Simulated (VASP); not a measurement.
# Si7Ge (P1) in VASP: single point with PBEsol

Aim: the single point of Si7Ge with PBEsol.

Program: VASP 6.6.1. These are calculated values, not measurements. Logs are shortened: lines on timing, memory, paths and dates and some standing lists are left out, and cuts for length are marked.

### 1 The cell of the first run

The typed cell holds 64 atoms: a = 10.918 Å, b = 10.918 Å, c = 10.918 Å, α = 90.00°, β = 90.00°, γ = 90.00°.

### 2 Single point, PBEsol

INCAR

```
SYSTEM = Si7Ge
  PREC = Accurate
  ENCUT = 520
  EDIFF = 1E-6
  ISMEAR = -1
  SIGMA = 0.05
  LREAL = Auto
  LASPH = .TRUE.
  NELM = 80
  ALGO = Normal
  ISIF = 2
  LWAVE = .FALSE.
  LCHARG = .FALSE.
  GGA = PS
  ISYM = 0
  NBANDS = 206
```

KPOINTS

```
Automatic mesh
0
Gamma
  1 1 1
  0.25 0.25 0.25
```

POSCAR

```
Si7Ge
1.0
   10.9181774542      0.0000000000      0.0000000000
    0.0000000000     10.9181774542      0.0000000000
    0.0000000000      0.0000000000     10.9181774542
Si Ge
56 8
Direct
    0.9994600000      0.9994380000      0.0015360000
    0.0022530000      0.4989830000      0.0020390000
    0.9999990000      0.5006340000      0.4999040000
    0.4999730000      0.0005670000      0.9997180000
    0.5007040000      0.0003850000      0.5005180000
    0.5001460000      0.4995540000      0.9999330000
    0.4997090000      0.4997020000      0.5045070000
    0.1254090000      0.1254010000      0.1251390000
    0.1276710000      0.1273000000      0.6246940000
    0.1252860000      0.6251470000      0.1258050000
    0.1249640000      0.6253490000      0.6258290000
    0.6243620000      0.1247600000      0.1249230000
    0.6249760000      0.1248310000      0.6269420000
    0.6270120000      0.6239460000      0.1231530000
    0.6250540000      0.6255650000      0.6258650000
    0.2508630000      0.2498650000      0.0007420000
    0.2511340000      0.2508880000      0.4994750000
    0.2498540000      0.7493360000      0.0004330000
    0.2489230000      0.7505720000      0.5018330000
    0.7497270000      0.2497690000      0.0008290000
    0.7495000000      0.2499270000      0.5030330000
    0.7493670000      0.7513950000      0.0007830000
    0.7505250000      0.7494390000      0.5007030000
    0.3751350000      0.3748360000      0.1250390000
    0.3750760000      0.3746290000      0.6270010000
    0.3735520000      0.8772760000      0.1230630000
    0.3772920000      0.8734690000      0.6243530000
    0.8763260000      0.3750420000      0.1246840000
    0.8737420000      0.3768530000      0.6239380000
    0.8750990000      0.8745640000      0.1261080000
    0.8738460000      0.8730330000      0.6276910000
    0.2497550000      0.0000460000      0.2497240000
    0.2479020000      0.4974330000      0.2484320000
    0.2504490000      0.5005840000      0.7506850000
    0.7480490000      0.9984750000      0.2480460000
    0.7493520000      0.9990200000      0.7510380000
    0.7525230000      0.5012410000      0.2484420000
    0.7476500000      0.4983820000      0.7485260000
    0.3749300000      0.1243600000      0.3753600000
    0.3775400000      0.1274090000      0.8775830000
    0.3754990000      0.6254340000      0.8755380000
    0.8733740000      0.1230100000      0.8773550000
    0.8756720000      0.6256090000      0.3752940000
    0.0015280000      0.2516650000      0.2485860000
    0.0003350000      0.7496130000      0.2502660000
    0.0012600000      0.7505140000      0.7498460000
    0.4978700000      0.2478450000      0.2485910000
    0.5002510000      0.2498410000      0.7509650000
    0.5007750000      0.7495900000      0.7507230000
    0.1248200000      0.3749790000      0.3754840000
    0.1280810000      0.3770000000      0.8778550000
    0.1270390000      0.8730400000      0.3736700000
    0.1234490000      0.8736920000      0.8773750000
    0.6250430000      0.3745600000      0.8754070000
    0.6275840000      0.8771160000      0.3778520000
    0.6242990000      0.8753810000      0.8759370000
    0.0018900000      0.9980550000      0.5017320000
    0.2516920000      0.0000490000      0.7516220000
    0.3730340000      0.6226570000      0.3766330000
    0.8736200000      0.1260010000      0.3731850000
    0.8751090000      0.6239320000      0.8751550000
    0.9999720000      0.2512420000      0.7516150000
    0.5019410000      0.7519230000      0.2490720000
    0.6245190000      0.3752460000      0.3751560000
```

Potentials or basis: VASP PAW PBE potentials, release 64 (Si, Ge_d).

Started as:

```sh
$ cat potpaw_PBE.64/Si/POTCAR potpaw_PBE.64/Ge_d/POTCAR > POTCAR
$ mpirun -np 1 vasp_std > vasp.out
```

OUTCAR:

```text
SYSTEM = Si7Ge
   PREC = Accurate
   ENCUT = 520
   EDIFF = 1E-6
   ISMEAR = -1
   LREAL = Auto
   LASPH = .TRUE.
   NELM = 80
   ISIF = 2
   GGA = PS
   ISYM = 0

 ion  position               nearest neighbor table
   1  0.999  0.999  0.002-  30 2.36  42 2.36  53 2.36   8 2.37
   2  0.002  0.499  0.002-  51 2.35  28 2.35  10 2.35  61 2.39
   3  1.000  0.501  0.500-  43 2.36  29 2.36  50 2.36  11 2.37
   4  0.500  0.001  1.000-  40 2.34  26 2.35  56 2.35  12 2.36
   5  0.501  0.000  0.501-  55 2.35  27 2.36  39 2.36  13 2.36
   6  0.500  0.500  1.000-  54 2.36  14 2.36  24 2.36  41 2.36
[... 56 lines left out ...]
  63  0.502  0.752  0.249-  14 2.39  55 2.39  26 2.39  59 2.43
  64  0.625  0.375  0.375-  21 2.38   7 2.39  47 2.40  37 2.40

IMPORTANT INFORMATION: All symmetrisations will be switched off!
NOSYMM: (Re-)initialisation of all symmetry stuff for point group C_1.

----------------------------------------------------------------------------------------

                                     Primitive cell

  volume of cell :    1301.5188

  direct lattice vectors                    reciprocal lattice vectors
    10.918177454  0.000000000  0.000000000     0.091590378  0.000000000  0.000000000
     0.000000000 10.918177454  0.000000000     0.000000000  0.091590378  0.000000000
     0.000000000  0.000000000 10.918177454     0.000000000  0.000000000  0.091590378

  length of vectors
    10.918177454 10.918177454 10.918177454     0.091590378  0.091590378  0.091590378

  position of ions in fractional coordinates (direct lattice)
     0.999460000  0.999438000  0.001536000
     0.002253000  0.498983000  0.002039000
     0.999999000  0.500634000  0.499904000
     0.499973000  0.000567000  0.999718000
     0.500704000  0.000385000  0.500518000
     0.500146000  0.499554000  0.999933000
[... 56 lines left out ...]
     0.501941000  0.751923000  0.249072000
     0.624519000  0.375246000  0.375156000

  ion indices of the primitive-cell ions
   primitive index   ion index
                 1           1
                 2           2
                 3           3
                 4           4
                 5           5
                 6           6
[... 56 lines left out ...]
                63          63
                64          64

----------------------------------------------------------------------------------------

 KPOINTS: Automatic mesh

Automatic generation of k-mesh.
 Grid dimensions read from file:
 generate k-points for:    1    1    1

 Generating k-lattice:

  Cartesian coordinates                     Fractional coordinates (reciprocal lattice)
     0.091590378  0.000000000  0.000000000     1.000000000  0.000000000  0.000000000
     0.000000000  0.091590378  0.000000000     0.000000000  1.000000000  0.000000000
     0.000000000  0.000000000  0.091590378     0.000000000  0.000000000  1.000000000

  Length of vectors
     0.091590378  0.091590378  0.091590378

  Shift w.r.t. Gamma in fractional coordinates (k-lattice)
     0.250000000  0.250000000  0.250000000

 Subroutine IBZKPT returns following result:
 ===========================================

 Found      4 irreducible k-points:

 Following reciprocal coordinates:
            Coordinates               Weight
  0.250000  0.250000  0.250000      2.000000
 -0.250000  0.250000  0.250000      2.000000
 -0.250000 -0.250000  0.250000      2.000000
  0.250000 -0.250000  0.250000      2.000000
   k-points           NKPTS =      4   k-points in BZ     NKDIM =      4   number of bands    NBANDS=    206
   number of dos      NEDOS =    301   number of ions     NIONS =     64
   total plane-waves  NPLWV = 592704
   dimension x,y,z NGX =    84 NGY =   84 NGZ =   84
   dimension x,y,z NGXF=   168 NGYF=  168 NGZF=  168
   ions per type =              56   8
   NGX,Y,Z   is equivalent  to a cutoff of  12.79, 12.79, 12.79 a.u.
   NGXF,Y,Z  is equivalent  to a cutoff of  25.58, 25.58, 25.58 a.u.
 SYSTEM =  Si7Ge
   PREC   = accura    normal or accurate (medium, high low for compatibility)
   ISTART =      0    job   : 0-new  1-cont  2-samecut
   ICHARG =      2    charge: 1-file 2-atom 10-const
   ISPIN  =      1    spin polarized calculation?
   LNONCOLLINEAR =      F non collinear calculations
   LSORBIT =      F    spin-orbit coupling
   LASPH  =      T    aspherical Exc in radial PAW
   ENCUT  =  520.0 eV  38.22 Ry    6.18 a.u.  20.30 20.30 20.30*2*pi/ulx,y,z
   NELM   =     80;   NELMIN=  2; NELMDL= -5     # of ELM steps
   EDIFF  = 0.1E-05   stopping-criterion for ELM
   LREAL  =      T    real-space projection
   EDIFFG = 0.1E-04   stopping-criterion for IOM
   NSW    =      0    number of steps for IOM
   IBRION =     -1    ionic relax: 0-MD 1-quasi-New 2-CG
   NFREE  =      0    steps in history (QN), initial steepest desc. (CG)
   ISIF   =      2    stress and relaxation
   ISYM   =      0    0-nonsym 1-usesym 2-fastsym
   POTIM  = 0.5000    time-step for ionic-motion
   TEBEG  =    0.0;   TEEND  =   0.0 temperature during run
   PSTRESS=    0.0 pullay stress
   NELECT =     336.0000    total number of electrons
   NUPDOWN=      -1.0000    fix difference up-down
   EMIN   =  10.00;   EMAX   =-10.00  energy-range for DOS
   EFERMI =   0.00;   METHOD = LEGACY
   ISMEAR =    -1;   SIGMA  =   0.05  broadening in eV -4-tet -1-fermi 0-gaus
   EFERMI_NEDOS =   21; number of points for ismear=-14 and -15
   IALGO  =     38    algorithm
   IMIX   =      4    mixing-type and parameters
     AMIX     =   0.40;   BMIX     =  1.00
     AMIX_MAG =   1.60;   BMIX_MAG =  1.00
  volume/ion in A,a.u.               =      20.34       137.24
  Fermi-wavevector in a.u.,A,eV,Ry     =   1.042408  1.969866 14.784290  1.086615
  Thomas-Fermi vector in A             =   2.177072
   LORBIT       =      0    0 simple, 1 ext, 2 COOP (PROOUT), +10 PAW based schemes
   GGA     = PS    functional components
   LHFCALC =     F    Hartree Fock is set to
   AEXX    =    0.0000 exact exchange contribution
   IVDW    =     0    specifies the selected vdW correction
   LEPSILON=     F    determine dielectric tensor
   LRPA    =     F    only Hartree local field effects (RPA)
 non-spin polarized calculation
  energy-cutoff  :      520.00
  volume of cell :     1301.52
 maximum number of plane-waves:     35045
 NGX is ok and might be reduce to    84
   NGX = 41   NGY = 41   NGZ = 41

 number of electron     336.0000021 magnetization

 Free energy of the ion-electron system (eV)
  ---------------------------------------------------
  ext. energy  EPLUGINS =         0.00000000
  ---------------------------------------------------
  free energy    TOTEN  =      -360.96231394 eV

  energy without entropy =     -360.96215587  energy(sigma->0) =     -360.96223490

 E-fermi :   5.8889     XC(G=0):  -9.6379

 val. band max:        5.3865626898   @ k =  -0.2500   0.2500   0.2500
 cond. band min:       6.3703484837   @ k =  -0.2500  -0.2500   0.2500
 fundamental gap:      0.9837857938
 Fermi energy:         5.8888730834

 k-point     1 :       0.2500    0.2500    0.2500
  band No.  band energies     occupation
      1     -18.5956      2.00000
      2     -18.5871      2.00000
      3     -18.5074      2.00000
      4     -18.5070      2.00000
      5     -18.4950      2.00000
      6     -18.4939      2.00000
[... 172 lines left out ...]
    179       7.4761      0.00000
    180       7.5353      0.00000

 k-point     2 :      -0.2500    0.2500    0.2500
  band No.  band energies     occupation
      1     -18.5956      2.00000
      2     -18.5871      2.00000
      3     -18.5074      2.00000
      4     -18.5070      2.00000
      5     -18.4950      2.00000
      6     -18.4939      2.00000
[... 172 lines left out ...]
    179       7.5081      0.00000
    180       7.5263      0.00000

 k-point     3 :      -0.2500   -0.2500    0.2500
  band No.  band energies     occupation
      1     -18.5956      2.00000
      2     -18.5871      2.00000
      3     -18.5074      2.00000
      4     -18.5070      2.00000
      5     -18.4950      2.00000
      6     -18.4939      2.00000
[... 172 lines left out ...]
    179       7.4725      0.00000
    180       7.5343      0.00000

 k-point     4 :       0.2500   -0.2500    0.2500
  band No.  band energies     occupation
      1     -18.5956      2.00000
      2     -18.5871      2.00000
      3     -18.5074      2.00000
      4     -18.5070      2.00000
      5     -18.4950      2.00000
      6     -18.4939      2.00000
[... 172 lines left out ...]
    179       7.4836      0.00000
    180       7.5401      0.00000
 [bands above 180 left out]

------------------------ aborting loop because EDIFF is reached ----------------------------------------

  FORCE on cell =-STRESS in cart. coord.  units (eV):
  Direction    XX          YY          ZZ          XY          YZ          ZX
  --------------------------------------------------------------------------------------
  -------------------------------------------------------------------------------------
  Total        0.6651802      0.6672562      0.6373441     -0.5777141     -0.3346511     -0.5727901
  in kB        0.8188408      0.8213963      0.7845744     -0.7111695     -0.4119575     -0.7051080
  external PRESSURE =       0.8082705 kB  Pullay stress =       0.0000000 kB

 VOLUME and BASIS-vectors are now :
 -----------------------------------------------------------------------------
  energy-cutoff  :      520.00
  volume of cell :     1301.52
      direct lattice vectors                 reciprocal lattice vectors
    10.918177454  0.000000000  0.000000000     0.091590378  0.000000000  0.000000000
     0.000000000 10.918177454  0.000000000     0.000000000  0.091590378  0.000000000
     0.000000000  0.000000000 10.918177454     0.000000000  0.000000000  0.091590378

 POSITION                                       TOTAL-FORCE (eV/Angst)
 -----------------------------------------------------------------------------------
     10.91228     10.91204      0.01677         0.019075      0.030530      0.023899
      0.02460      5.44798      0.02226         0.005367      0.024707      0.009244
     10.91817      5.46601      5.45804         0.025348      0.009496      0.028352
      5.45879      0.00619     10.91510         0.029149      0.032086      0.039863
      5.46678      0.00420      5.46474         0.007776      0.040093      0.048293
      5.46068      5.45422     10.91745         0.023355      0.026704      0.012216
[... 56 lines left out ...]
      5.48028      8.20963      2.71941         0.000652      0.009426      0.008325
      6.81861      4.09700      4.09602        -0.011969     -0.017783     -0.019727
 -----------------------------------------------------------------------------------
    total drift:                               -0.010786     -0.015403      0.020960

  FREE ENERGIE OF THE ION-ELECTRON SYSTEM (eV)
  ---------------------------------------------------
  free  energy   TOTEN  =      -360.9623139375 eV

  energy  without entropy=     -360.9621558719  energy(sigma->0) =     -360.96223490
```

Run time: 24 min. Hardware: 1 thread of Intel Xeon Platinum 8375C at 2.90GHz (Ice Lake), shared host; peak memory 1.5 GiB.

What came out:

- Free energy: -360.9623 eV
- Pressure: 0.1 GPa
- Largest force: 0.088 eV/Å
- Band gap on the k mesh: 0.98 eV

Forces on the atoms (eV/Å):
```
Si   0.019  0.031  0.024
Si   0.005  0.025  0.009
Si   0.025  0.009  0.028
Si   0.029  0.032  0.040
Si   0.008  0.040  0.048
Si   0.023  0.027  0.012
Si   0.005  0.018 -0.019
Si  -0.028 -0.023 -0.019
Si  -0.012 -0.028 -0.013
Si  -0.022 -0.031 -0.010
Si  -0.008 -0.035 -0.018
Si  -0.030 -0.042 -0.036
Si  -0.018 -0.020 -0.040
Si   0.007 -0.026 -0.010
Si  -0.019 -0.026 -0.018
Si   0.032  0.036  0.029
Si   0.029  0.030  0.022
Si   0.002  0.041  0.012
Si   0.008  0.033  0.007
Si   0.024  0.029  0.022
Si   0.005 -0.010  0.005
Si   0.000  0.027  0.022
Si   0.013  0.010  0.042
Si  -0.029 -0.038 -0.029
Si  -0.022 -0.027 -0.023
Si  -0.003 -0.021 -0.013
Si  -0.007 -0.022 -0.024
Si  -0.034 -0.026 -0.017
Si  -0.013 -0.010 -0.011
Si  -0.028 -0.032 -0.033
Si  -0.003 -0.006 -0.013
Si   0.018  0.025  0.042
Si   0.030  0.033  0.040
Si   0.020  0.038  0.017
Si   0.043  0.051  0.039
Si   0.005  0.018  0.039
Si  -0.004  0.016  0.014
Si   0.046  0.033  0.039
Si  -0.029 -0.039 -0.027
Si  -0.042 -0.050 -0.044
Si  -0.003 -0.035 -0.027
Si  -0.005 -0.008 -0.023
Si  -0.008 -0.015 -0.039
Si   0.022  0.002  0.020
Si   0.016  0.022  0.020
Si  -0.002  0.006  0.016
Si   0.041  0.046  0.042
Si   0.028  0.042  0.030
Si   0.002  0.044  0.027
Si  -0.024 -0.019 -0.022
Si  -0.043 -0.035 -0.034
Si  -0.001 -0.017 -0.012
Si   0.016 -0.004 -0.023
Si  -0.027 -0.035 -0.020
Si  -0.042 -0.043 -0.065
Si   0.000 -0.039 -0.033
Ge   0.010  0.002 -0.005
Ge   0.007  0.014  0.022
Ge  -0.009 -0.018  0.013
Ge  -0.019  0.015 -0.011
Ge  -0.010 -0.014 -0.022
Ge   0.011  0.011  0.019
Ge   0.001  0.009  0.008
Ge  -0.012 -0.018 -0.020
```

Levels at points of the mesh, in eV from the valence-band top:
| k point | band 164 | band 165 | band 166 | band 167 | band 168 | band 169 | band 170 | band 171 | band 172 | band 173 |
| --- | --- | --- | --- | --- | --- | --- | --- | --- | --- | --- |
| (0.25, 0.25, 0.25) | -0.54 | -0.52 | -0.50 | -0.02 | -0.01 | 0.99 | 1.05 | 1.11 | 1.48 | 1.51 |

Caveat: the PAW data sets were made with another functional, which shifts forces and pressure a little; a shifted mesh leaves out Γ, where band edges can lie.
